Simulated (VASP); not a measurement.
Here is the system:

```yaml
crystal:
  lattice:
    - [1.28223, -2.31342, 0.00000]
    - [1.28223, 2.31342, 0.00000]
    - [0.00000, 0.00000, 4.65921]
  atoms:
    - { symbol: Zn, position: [0.33333, 0.66667, 0.25000] }
    - { symbol: Zn, position: [0.66667, 0.33333, 0.75000] }
```

All values below come from PBE GGA, VASP's PBE PAW potentials (set 64) (plane waves; VASP). Numerical set-up: 480 eV cut-off, 14×14×8 Γ-centred mesh, first-order Methfessel-Paxton smearing of 0.10 eV, potentials Zn.

Problem. Give the stress tensor in GPa (positive for a compressed cell).

Solution. 
```
12.31   0.00   0.00
 0.00   5.25   0.00
 0.00   0.00   7.22
```
The pressure is its mean diagonal, 8.26 GPa.

The compound is Zn in the hcp structure. This cell was strained or had an atom moved on purpose.
